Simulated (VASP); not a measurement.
# Si31C32 (a cell with a defect) in VASP: notebook

The runs below take Si31C32 (a cell with a defect) through single point, with HSE06.

All numbers are computed with VASP 6.6.1; they aren't measurements. Logs are shortened: lines on timing, memory, paths and dates and some standing lists are left out, and cuts for length are marked.

### 1 The structure

The cell holds a defect, 63 atoms: a = 8.658 Å, b = 8.658 Å, c = 8.658 Å, α = 90.00°, β = 90.00°, γ = 90.00°.

The cell was built by a generator and needn't be a form met in nature.

### 2 Single point, HSE06, collinear spin, twin_end start

The input, POSCAR:

```
Si31C32
1.0
    8.6579454700      0.0000000000      0.0000000000
    0.0000000000      0.0000000000     -8.6579454700
    0.0000000000      8.6579454700      0.0000000000
Si C
31 32
Direct
   -0.0002197243     -0.0001259280     -0.0005965554
   -0.0036171550      0.2494203528      0.2489501574
    0.2493359250     -0.0035279002      0.2489532394
    0.2493356717      0.2494231730     -0.0039982081
   -0.0018531918     -0.0017624652      0.5022310545
   -0.0013063388      0.2491658639      0.7499325715
    0.2490805998     -0.0012090563      0.7499237892
    0.2361969512      0.2363038671      0.5077007294
   -0.0018532731      0.5027018164     -0.0022329289
   -0.0013053552      0.7504022297      0.2486960734
    0.2362003156      0.5081671431      0.2358353800
    0.2490807558      0.7503941724     -0.0016790434
   -0.0004069334      0.5000899311      0.4996193310
    0.0020179527      0.7504294173      0.7499594731
    0.2576012462      0.4988255754      0.7460451593
    0.2576010016      0.7465148144      0.4983547982
    0.5026064238     -0.0017608818     -0.0022312683
    0.5081181029      0.2362734259      0.2358015677
    0.7503109991     -0.0012191462      0.2486941661
    0.7503117193      0.2491641064     -0.0016901157
    0.4999927285     -0.0003140862      0.4996148008
    0.4987314585      0.2576859551      0.7460427418
    0.7503408763      0.0021090792      0.7499559763
    0.7464303798      0.2576886153      0.4983552903
    0.4999931247      0.5000857970     -0.0007846848
    0.4987313569      0.7465126306      0.2572157646
    0.7464305936      0.4988259794      0.2572186846
    0.7503411841      0.7504262198      0.0016386301
    0.5057075286      0.7509064232      0.7504362975
    0.7508173424      0.5058002361      0.7504346500
    0.7508174604      0.7509048915      0.5053297174
    0.1230209063      0.1231037047      0.3703610466
    0.1230199687      0.3708312728      0.1226329564
    0.3707430934      0.1231146554      0.1226448580
    0.1242051231      0.1242919356      0.8726762475
    0.1274829451      0.3758576890      0.6224427215
    0.3757609430      0.1275816793      0.6224290294
    0.3752705545      0.3753590533      0.8754057217
    0.1274839589      0.6229120396      0.3753867399
    0.1242050750      0.8731468061      0.1238218154
    0.3757609124      0.6228995501      0.1271115255
    0.3752704886      0.8758757177      0.3748887528
    0.1289837654      0.6240738332      0.8713450585
    0.1289834063      0.8718150946      0.6236031816
    0.3968577894      0.6124441135      0.6119740957
    0.3756921002      0.8735496028      0.8730788004
    0.6228199212      0.1275710728      0.3753866433
    0.6228211262      0.3758575806      0.1270999058
    0.8730542192      0.1242925359      0.1238224630
    0.8757905666      0.3753594330      0.3748891921
    0.6239803483      0.1290677460      0.8713431192
    0.6123623262      0.3969499395      0.6119780524
    0.8717268416      0.1290723384      0.6236032227
    0.8734528664      0.3757839653      0.8730780667
    0.6123618149      0.6124475586      0.3964794264
    0.6239803627      0.8718133076      0.1285975284
    0.8717270042      0.6240738822      0.1286024849
    0.8734528926      0.8735488946      0.3753134762
    0.5356314051      0.5357229768      0.5352524381
    0.6260128658      0.6261022788      0.8766814278
    0.6260124576      0.8771518593      0.6256315742
    0.8770609037      0.6261063098      0.6256360174
    0.8751259358      0.8752176780      0.8747471572
```

The input, INCAR.step1:

```
SYSTEM = Si31C32
PREC = Accurate
ENCUT = 520
EDIFF = 1E-5
ISMEAR = -1
SIGMA = 0.01
LREAL = Auto
LASPH = .TRUE.
NELM = 150
ALGO = Normal
ISIF = 2
LWAVE = .TRUE.
ISPIN = 2
MAGMOM = 0 0 0 0 0 0 0 0.01 0 0 0.01 0 0 0 0 0 0 0.01 0 0 0 0 0 0 0 0 0 0 0 0 0 0.01 0.01 0.01 0 0.01 0.01 0.01 0.01 0 0.01 0.01 0 0 0 0.01 0.01 0.01 0 0.01 0 0 0 0.01 0 0 0 0.01 0.11 0 0 0 0
LORBIT = 11
NUPDOWN = 1.0
GGA = PE
NELECT = 251.0
NBANDS = 167
LUSENCCL = .FALSE.
```

The input, INCAR.step2:

```
SYSTEM = Si31C32
PREC = Accurate
ENCUT = 520
EDIFF = 1E-6
ISMEAR = -1
SIGMA = 0.01
LREAL = Auto
LASPH = .TRUE.
NELM = 150
ALGO = Normal
ISIF = 2
LWAVE = .FALSE.
LCHARG = .TRUE.
ISPIN = 2
MAGMOM = 0 0 0 0 0 0 0 0.01 0 0 0.01 0 0 0 0 0 0 0.01 0 0 0 0 0 0 0 0 0 0 0 0 0 0.01 0.01 0.01 0 0.01 0.01 0.01 0.01 0 0.01 0.01 0 0 0 0.01 0.01 0.01 0 0.01 0 0 0 0.01 0 0 0 0.01 0.11 0 0 0 0
LORBIT = 11
NUPDOWN = 1.0
GGA = PE
LHFCALC = .TRUE.
HFSCREEN = 0.2079
PRECFOCK = Fast
LELF = .TRUE.
LVHAR = .TRUE.
ISTART = 1
NELECT = 251.0
NBANDS = 167
LUSENCCL = .FALSE.
```

The input, KPOINTS:

```
Automatic mesh
0
G
  1 1 1
  0 0 0
```

Potentials or basis: VASP PAW PBE potentials, release 64 (Si, C).

Command:

```
> cat potpaw_PBE.64/Si/POTCAR potpaw_PBE.64/C/POTCAR > POTCAR
> cp INCAR.step1 INCAR
> mpirun -np 1 vasp_gam > vasp.out
> cp INCAR.step2 INCAR
> mpirun -np 1 vasp_gam > vasp.out
```

OUTCAR:

```text
SYSTEM = Si31C32
   PREC = Accurate
   ENCUT = 520
   EDIFF = 1E-6
   ISMEAR = -1
   LREAL = Auto
   LASPH = .TRUE.
   NELM = 150
   ISIF = 2
   ISPIN = 2
   LORBIT = 11
   NUPDOWN = 1.0
   GGA = PE
   LHFCALC = .TRUE.
   HFSCREEN = 0.2079
   PRECFOCK = Fast
   ISTART = 1
   NELECT = 251.0

 ion  position               nearest neighbor table
   1  1.000  1.000  0.999-  63 1.87  49 1.88  35 1.88  40 1.88  20 3.05  19 3.05   6 3.05  10 3.05
                             7 3.05  12 3.05  23 3.05  28 3.05  14 3.05   2 3.06   4 3.06   3 3.06
   2  0.996  0.249  0.249-  50 1.86  49 1.87  33 1.87  32 1.87  19 3.04  20 3.04   1 3.06  11 3.06
                             8 3.06  24 3.06  27 3.06  13 3.07   5 3.09   9 3.09   4 3.10   3 3.10
   3  0.249  0.996  0.249-  42 1.86  40 1.87  32 1.87  34 1.87  12 3.04  10 3.04   1 3.06   8 3.06
                            18 3.06  26 3.06  16 3.06  21 3.07  17 3.09   5 3.09   2 3.10   4 3.10
   4  0.249  0.249  0.996-  38 1.86  35 1.87  33 1.87  34 1.87   7 3.04   6 3.04   1 3.06  11 3.06
                            18 3.06  22 3.06  15 3.06  25 3.07  17 3.09   9 3.09   2 3.10   3 3.10
   5  0.998  0.998  0.502-  58 1.88  53 1.89  44 1.89  32 1.91   8 2.92  31 3.03  23 3.03  14 3.03
                             7 3.05   6 3.05  10 3.07  19 3.07   2 3.09   3 3.09  24 3.13  16 3.13
   6  0.999  0.249  0.750-  35 1.87  53 1.87  54 1.87  36 1.91   8 2.94  23 3.03   4 3.04  20 3.04
                             5 3.05   1 3.05   7 3.07  13 3.07   9 3.07  24 3.09  30 3.09  15 3.11
   7  0.249  0.999  0.750-  35 1.87  44 1.87  46 1.87  37 1.91   8 2.94  14 3.03   4 3.04  12 3.04
                             5 3.05   1 3.05   6 3.07  21 3.07  17 3.07  16 3.09  29 3.09  22 3.11
   8  0.236  0.236  0.508-  36 1.83  37 1.83  32 1.83   5 2.92   6 2.94   7 2.94   2 3.06   3 3.06
                            13 3.07  21 3.07  15 3.08  22 3.08
   9  0.998  0.503  0.998-  54 1.88  57 1.89  43 1.89  33 1.91  11 2.92  30 3.03  28 3.03  14 3.03
[... 70 lines left out ...]
  57  0.872  0.624  0.129-  10 1.87  28 1.87   9 1.89  27 1.90
  58  0.873  0.874  0.375-  19 1.87  10 1.87  31 1.88   5 1.88
  59  0.536  0.536  0.535-  45 1.53  55 1.53  52 1.53
  60  0.626  0.626  0.877-  30 1.86  29 1.86  28 1.87  25 1.87
  61  0.626  0.877  0.626-  31 1.86  29 1.86  23 1.87  21 1.87
  62  0.877  0.626  0.626-  30 1.86  31 1.86  14 1.87  13 1.87
  63  0.875  0.875  0.875-   1 1.87  23 1.88  28 1.88  14 1.88

  LATTYP: Found a simple cubic cell.
 ALAT       =     8.6579454700

  Lattice vectors:

 A1 = (   8.6579454700,   0.0000000000,   0.0000000000)
 A2 = (   0.0000000000,   0.0000000000,  -8.6579454700)
 A3 = (   0.0000000000,   8.6579454700,   0.0000000000)

Analysis of symmetry for initial positions (statically):
=====================================================================
 Subroutine PRICEL returns:
 Original cell was already a primitive cell.

 Routine SETGRP: Setting up the symmetry group for a
 simple cubic supercell.

 Subroutine GETGRP returns: Found  2 space group operations
 (whereof  1 operations were pure point group operations)
 out of a pool of 48 trial point group operations.

The static configuration has the point symmetry C_1 .
 The point group associated with its full space group is C_1h.

Analysis of symmetry for dynamics (positions and initial velocities):
=====================================================================
 Subroutine PRICEL returns:
 Original cell was already a primitive cell.

 Routine SETGRP: Setting up the symmetry group for a
 simple cubic supercell.

 Subroutine GETGRP returns: Found  2 space group operations
 (whereof  1 operations were pure point group operations)
 out of a pool of 48 trial point group operations.

The dynamic configuration has the point symmetry C_1 .
 The point group associated with its full space group is C_1h.

[... 225 lines left out ...]
   EFERMI =   0.00;   METHOD = LEGACY
   ISMEAR =    -1;   SIGMA  =   0.01  broadening in eV -4-tet -1-fermi 0-gaus
[... 35 lines left out ...]
  ---------------------------------------------------
  free energy    TOTEN  =      -551.49782106 eV

  energy without entropy =     -551.49782106  energy(sigma->0) =     -551.49782106

 E-fermi :   7.7926     XC(G=0):  -9.3331

 val. band max:        9.2824905088   @ k =   0.0000   0.0000   0.0000
 cond. band min:       9.8642692722   @ k =   0.0000   0.0000   0.0000
 fundamental gap:      0.5817787634
 Fermi energy:         9.5643831419

 spin component 1

 k-point     1 :       0.0000    0.0000    0.0000
  band No.  band energies     occupation
      1      -9.9655      1.00000
      2      -9.0557      1.00000
      3      -7.9289      1.00000
      4      -7.9289      1.00000
      5      -7.9057      1.00000
      6      -7.9056      1.00000
[... 129 lines left out ...]
    136      12.7439      0.00000
    137      12.7443      0.00000
 Fermi energy:         7.7925552059

 spin component 2

 k-point     1 :       0.0000    0.0000    0.0000
  band No.  band energies     occupation
      1      -9.8743      1.00000
      2      -8.9571      1.00000
      3      -7.9157      1.00000
      4      -7.9157      1.00000
      5      -7.8811      1.00000
      6      -7.8809      1.00000
[... 129 lines left out ...]
    136      12.7881      0.00000
    137      12.7883      0.00000
 [bands above 137 left out]

------------------------ aborting loop because EDIFF is reached ----------------------------------------

  FORCE on cell =-STRESS in cart. coord.  units (eV):
  Direction    XX          YY          ZZ          XY          YZ          ZX
  --------------------------------------------------------------------------------------
  -------------------------------------------------------------------------------------
  Total      -10.2161985    -10.2090282    -10.2090282      7.2912365     -7.3000495     -7.2912381
  in kB      -25.2205973    -25.2028960    -25.2028960     17.9997813    -18.0215378    -17.9997853
  external PRESSURE =     -25.2087964 kB  Pullay stress =       0.0000000 kB

 VOLUME and BASIS-vectors are now :
 -----------------------------------------------------------------------------
  energy-cutoff  :      520.00
  volume of cell :      649.00
      direct lattice vectors                 reciprocal lattice vectors
     8.657945470  0.000000000  0.000000000     0.115500843 -0.000000000  0.000000000
     0.000000000  0.000000000 -8.657945470     0.000000000  0.000000000 -0.115500843
     0.000000000  8.657945470  0.000000000    -0.000000000  0.115500843  0.000000000

 POSITION                                       TOTAL-FORCE (eV/Angst)
 -----------------------------------------------------------------------------------
      8.65604      8.65278     -8.65686         0.129164      0.129148     -0.129148
      8.62663      2.15540     -2.15947         0.309055     -0.176246      0.176246
      2.15874      2.15542     -8.62740        -0.176819     -0.176213     -0.308489
      2.15873      8.62333     -2.15949        -0.176819      0.308489      0.176213
      8.64190      4.34829     -8.64269         0.252926     -0.356301     -0.252562
      8.64664      6.49288     -2.15726         0.215785     -0.236193     -0.119197
[... 55 lines left out ...]
      7.59355      5.41672     -5.42079         0.066373      0.077455     -0.077455
      7.57679      7.57351     -7.57759         0.004236      0.001529     -0.001529
 -----------------------------------------------------------------------------------
    total drift:                                0.033643      0.021719     -0.021800

  FREE ENERGIE OF THE ION-ELECTRON SYSTEM (eV)
  ---------------------------------------------------
  free  energy   TOTEN  =      -551.4978210593 eV

  energy  without entropy=     -551.4978210593  energy(sigma->0) =     -551.49782106

 total charge

# of ion       s       p       d       tot
------------------------------------------
    1        0.709   0.997   0.000   1.706
    2        0.711   1.001   0.000   1.712
    3        0.711   1.001   0.000   1.712
    4        0.711   1.001   0.000   1.712
    5        0.707   0.974   0.000   1.681
    6        0.711   0.990   0.000   1.702
[... 55 lines left out ...]
   62        0.836   1.754   0.000   2.590
   63        0.839   1.731   0.000   2.570
--------------------------------------------------
tot         48.913  85.662   0.000 134.575

 magnetization (x)

# of ion       s       p       d       tot
------------------------------------------
    1        0.001   0.004   0.000   0.004
    2       -0.000  -0.000   0.000  -0.000
    3       -0.000  -0.000   0.000  -0.000
    4       -0.000  -0.000   0.000  -0.000
    5        0.000   0.005   0.000   0.005
    6        0.001   0.004   0.000   0.005
[... 55 lines left out ...]
   62       -0.000  -0.002   0.000  -0.002
   63        0.004   0.000   0.000   0.004
--------------------------------------------------
tot          0.087   0.222   0.000   0.309
```

Run time: 10 min. Hardware: 1 × NVIDIA H100 80GB with 1 thread of Intel Xeon Platinum 8481C at 2.70GHz (Sapphire Rapids), shared host; peak memory 1.5 GiB.

Results:

| Property | Result |
| --- | --- |
| Free energy | -551.4978 eV |
| Largest force | 1.143 eV/Å |
| Net moment | 1.00 μB per cell |
| Site moments | Si +0.00, -0.00, +0.01; C +0.01, -0.00, -0.01, +0.13, +0.00 μB |
| Valence electrons inside the program's atomic spheres | Si 1.71, 1.68, 1.70, 1.69; C 2.57, 2.58, 2.56, 2.60, 2.50, 2.37, 2.59 |

Forces on the atoms (eV/Å):
```
Si   0.129  0.129 -0.129
Si   0.309 -0.176  0.176
Si  -0.177 -0.176 -0.308
Si  -0.177  0.308  0.176
Si   0.253 -0.356 -0.253
Si   0.216 -0.236 -0.119
Si   0.118 -0.236 -0.216
Si   0.564 -0.816 -0.564
Si   0.253  0.253  0.356
Si   0.216  0.119  0.236
Si   0.564  0.564  0.816
Si   0.118  0.216  0.236
Si   0.355  0.107 -0.107
Si   0.169 -0.179  0.179
Si  -0.151 -0.377 -0.081
Si  -0.151  0.081  0.377
Si  -0.355  0.252 -0.252
Si  -0.818  0.564 -0.564
Si  -0.237  0.118 -0.215
Si  -0.237  0.215 -0.118
Si   0.107  0.108 -0.355
Si   0.081 -0.378  0.150
Si  -0.180 -0.179 -0.168
Si  -0.379  0.081  0.150
Si   0.107  0.355 -0.108
Si   0.081 -0.150  0.378
Si  -0.379 -0.150 -0.081
Si  -0.180  0.168  0.179
Si  -0.082 -0.268  0.268
Si  -0.269 -0.268  0.083
Si  -0.269 -0.083  0.268
C   -0.361  0.376  0.361
C   -0.361 -0.361 -0.376
C    0.376 -0.362  0.362
C   -0.040  0.112  0.041
C   -0.278  0.274  0.023
C   -0.022  0.274  0.279
C    0.028  0.014 -0.028
C   -0.278 -0.023 -0.274
C   -0.040 -0.041 -0.112
C   -0.022 -0.279 -0.274
C    0.028  0.028 -0.014
C   -0.075  0.009 -0.096
C   -0.075  0.096 -0.009
C   -0.210  0.335 -0.335
C    0.069 -0.023  0.023
C    0.275 -0.022  0.277
C    0.275 -0.277  0.022
C    0.113 -0.041  0.041
C    0.011  0.026 -0.026
C    0.096  0.008  0.075
C    0.333  0.333  0.211
C    0.009  0.096  0.078
C   -0.020 -0.022 -0.068
C    0.333 -0.211 -0.333
C    0.096 -0.075 -0.008
C    0.009 -0.078 -0.096
C   -0.020  0.068  0.022
C   -0.066 -0.067  0.067
C    0.077  0.065 -0.078
C    0.077  0.078 -0.065
C    0.066  0.077 -0.077
C    0.004  0.002 -0.002
```

Caveat: the cell carries a net charge on a neutralising background, which shifts energy and pressure; the cell is charged against a uniform background, so pressure and absolute levels hang on convention; the PAW data sets were made with another functional, which shifts forces and pressure a little; the total moment is fixed, so each spin has its own Fermi level.

### 3 Single point, HSE06, collinear spin, twin_end start

POSCAR is that of step 2.

The input, INCAR.step1:

```
ALGO = Normal
EDIFF = 1E-5
ENCUT = 520
GGA = PE
ISIF = 2
ISMEAR = -1
ISPIN = 2
LASPH = True
LCHARG = False
LORBIT = 11
LREAL = Auto
LUSENCCL = False
LWAVE = True
MAGMOM = 0 0 0 0 0 0 0 0 0 0 0 0 0 0 0 0 0 0 0 0 0 0 0 0 0 0 0 0 0 0 0 0.02 0.02 0.01 0.03 0.03 0.02 0.04 0.03 0.03 0.02 0.04 0.03 0.03 -0.01 0.02 0.03 0.03 0.02 0.04 0.03 0 0.02 0.02 0 0.03 0.02 0.02 0.13 0.02 0.02 0.01 0.04
NBANDS = 167
NELECT = 251.0
NELM = 150
NUPDOWN = 1.0
PREC = Accurate
SIGMA = 0.01
```

The input, INCAR.step2:

```
ALGO = Normal
EDIFF = 1E-6
ENCUT = 520
GGA = PE
HFSCREEN = 0.2079
ISIF = 2
ISMEAR = -1
ISPIN = 2
ISTART = 1
LASPH = True
LCHARG = False
LHFCALC = True
LORBIT = 11
LREAL = Auto
LUSENCCL = False
LWAVE = False
MAGMOM = 0 0 0 0 0 0 0 0 0 0 0 0 0 0 0 0 0 0 0 0 0 0 0 0 0 0 0 0 0 0 0 0.02 0.02 0.01 0.03 0.03 0.02 0.04 0.03 0.03 0.02 0.04 0.03 0.03 -0.01 0.02 0.03 0.03 0.02 0.04 0.03 0 0.02 0.02 0 0.03 0.02 0.02 0.13 0.02 0.02 0.01 0.04
NBANDS = 167
NELECT = 251.0
NELM = 150
NUPDOWN = 1.0
PREC = Accurate
PRECFOCK = Fast
SIGMA = 0.01
```

The input, KPOINTS:

```
k-points
0
Gamma
  1 1 1
```

Potentials or basis: VASP PAW PBE potentials, release 64 (Si, C).

Command:

```
> cat potpaw_PBE.64/Si/POTCAR potpaw_PBE.64/C/POTCAR > POTCAR
> cp INCAR.step1 INCAR
> mpirun -np 1 vasp_gam > vasp.out
> cp INCAR.step2 INCAR
> mpirun -np 1 vasp_gam > vasp.out
```

It took 10 min on 1 × NVIDIA H100 80GB with 1 thread of Intel Xeon Platinum 8481C at 2.70GHz (Sapphire Rapids), shared host; peak memory 1.5 GiB.

It converged, with:

| Quantity | Value |
| --- | --- |
| Free energy | -551.4978 eV |
| Largest force | 1.143 eV/Å |
| Net moment | 1.00 μB per cell |
| Site moments | Si +0.00, -0.00, +0.01; C +0.01, -0.00, -0.01, +0.13, +0.00 μB |
| Valence electrons inside the program's atomic spheres | Si 1.71, 1.68, 1.70, 1.69; C 2.57, 2.58, 2.56, 2.60, 2.50, 2.37, 2.59 |

Forces on the atoms (eV/Å):
```
Si   0.129  0.129 -0.129
Si   0.309 -0.176  0.176
Si  -0.177 -0.176 -0.308
Si  -0.177  0.308  0.176
Si   0.253 -0.356 -0.253
Si   0.216 -0.236 -0.119
Si   0.118 -0.236 -0.216
Si   0.564 -0.816 -0.564
Si   0.253  0.253  0.356
Si   0.216  0.119  0.236
Si   0.564  0.564  0.816
Si   0.118  0.216  0.236
Si   0.355  0.107 -0.107
Si   0.169 -0.179  0.179
Si  -0.151 -0.377 -0.081
Si  -0.151  0.081  0.377
Si  -0.355  0.252 -0.252
Si  -0.818  0.564 -0.564
Si  -0.237  0.118 -0.215
Si  -0.237  0.215 -0.118
Si   0.107  0.108 -0.355
Si   0.081 -0.378  0.150
Si  -0.180 -0.179 -0.168
Si  -0.379  0.081  0.150
Si   0.107  0.355 -0.108
Si   0.081 -0.150  0.378
Si  -0.379 -0.150 -0.081
Si  -0.180  0.168  0.179
Si  -0.082 -0.268  0.268
Si  -0.269 -0.268  0.083
Si  -0.269 -0.083  0.268
C   -0.361  0.376  0.361
C   -0.361 -0.361 -0.376
C    0.376 -0.362  0.362
C   -0.040  0.112  0.041
C   -0.278  0.274  0.023
C   -0.022  0.274  0.279
C    0.028  0.014 -0.028
C   -0.278 -0.023 -0.274
C   -0.040 -0.041 -0.112
C   -0.022 -0.279 -0.274
C    0.028  0.028 -0.014
C   -0.075  0.009 -0.096
C   -0.075  0.096 -0.009
C   -0.210  0.335 -0.335
C    0.069 -0.023  0.023
C    0.275 -0.022  0.277
C    0.275 -0.277  0.022
C    0.113 -0.041  0.041
C    0.011  0.026 -0.026
C    0.096  0.008  0.075
C    0.333  0.333  0.211
C    0.009  0.096  0.078
C   -0.020 -0.022 -0.068
C    0.333 -0.211 -0.333
C    0.096 -0.075 -0.008
C    0.009 -0.078 -0.096
C   -0.020  0.068  0.022
C   -0.066 -0.067  0.067
C    0.077  0.065 -0.078
C    0.077  0.078 -0.065
C    0.066  0.077 -0.077
C    0.004  0.002 -0.002
```

Caveat: the cell carries a net charge on a neutralising background, which shifts energy and pressure; the cell is charged against a uniform background, so pressure and absolute levels hang on convention; the PAW data sets were made with another functional, which shifts forces and pressure a little; the total moment is fixed, so each spin has its own Fermi level.
